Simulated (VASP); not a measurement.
# NaNH₂: screened Coulomb integrals of an active space by constrained RPA

NaNH₂, molecule in box, 4 atoms in the cell.

| Functional | Screened Coulomb integral, mean over all pairs of target states (eV) | Bare Coulomb integral, mean over all pairs (eV) | Screened exchange between different states, mean (eV) | Bare exchange between different states, mean (eV) | Time (s) |
|---|---|---|---|---|---|
| LDA | 5.94 | 8.27 | 0.09 | 0.13 | 106 |
| PBE | 5.86 | 8.27 | 0.09 | 0.14 | 96 |
| r2SCAN | 6.17 | 8.25 | 0.08 | 0.11 | 340 |
| PBE0 | 6.45 | 8.17 | 0.07 | 0.09 | 102 |
| HSE06 | 6.27 | 8.20 | 0.07 | 0.09 | 124 |

Limits: state 2 reaches far out, so the box's size bears on the integrals with it; the molecule sits in a small periodic box, and no larger one was tried.

## Input of the first row

INCAR.step1:
```
ENCUT = 420
PREC = Accurate
ISMEAR = -1
SIGMA = 0.02
LASPH = T
EDIFF = 1E-7
GGA = CA
ALGO = Normal
NELM = 150
LWAVE = T
LCHARG = F
```

INCAR.step2, as INCAR.step1 but for:
```
- ALGO = Normal
- NELM = 150
+ ALGO = Exact
+ NELM = 1
+ NBANDS = 128
+ LOPTICS = T
```

INCAR.step3:
```
ENCUT = 420
PREC = Accurate
ISMEAR = -1
SIGMA = 0.02
LASPH = T
GGA = CA
ALGO = CRPA
NBANDS = 128
ENCUTGW = 90
PRECFOCK = Fast
LOCALIZED_BASIS = BLOCH
LWAVE = F
LCHARG = F
NCRPA_BANDS = 8 9
NTARGET_STATES = 8 9
```

KPOINTS:
```
k-points
0
Gamma
  1 1 1
```

POSCAR:
```
NaH2N
1.0
    7.6600000000      0.0000000000      0.0000000000
    0.0000000000      6.1100000000      0.0000000000
    0.0000000000      0.0000000000      6.8000000000
N Na H
1 1 2
Direct
    0.4354764900      0.5014238900      0.4910514700
    0.6736488300      0.4601636600      0.6320955900
    0.3263511700      0.4095253700      0.5090955900
    0.4121605700      0.5904746300      0.3679044100
```

Commands (each step's output is kept before the next begins):
```
cat potpaw_LDA.64/N_GW/POTCAR potpaw_LDA.64/Na_sv_GW/POTCAR potpaw_LDA.64/H_GW/POTCAR > POTCAR
cp INCAR.step1 INCAR
mpirun -np 4 vasp_std > vasp.out
cp INCAR.step2 INCAR
mpirun -np 4 vasp_std > vasp.out
cp INCAR.step3 INCAR
mpirun -np 4 vasp_std > vasp.out
```

Changes of the last row against the first:
```
(all steps)
- GGA = CA
+ GGA = PE
+ LHFCALC = True
+ HFSCREEN = 0.2
- cat potpaw_LDA.64/N_GW/POTCAR potpaw_LDA.64/Na_sv_GW/POTCAR potpaw_LDA.64/H_GW/POTCAR > POTCAR
+ cat potpaw_PBE.64/N_GW/POTCAR potpaw_PBE.64/Na_sv_GW/POTCAR potpaw_PBE.64/H_GW/POTCAR > POTCAR
```

VASP 6.6.1 took 106 s on 4 cores (Intel Xeon 6975P-C (Granite Rapids)), a shared host.
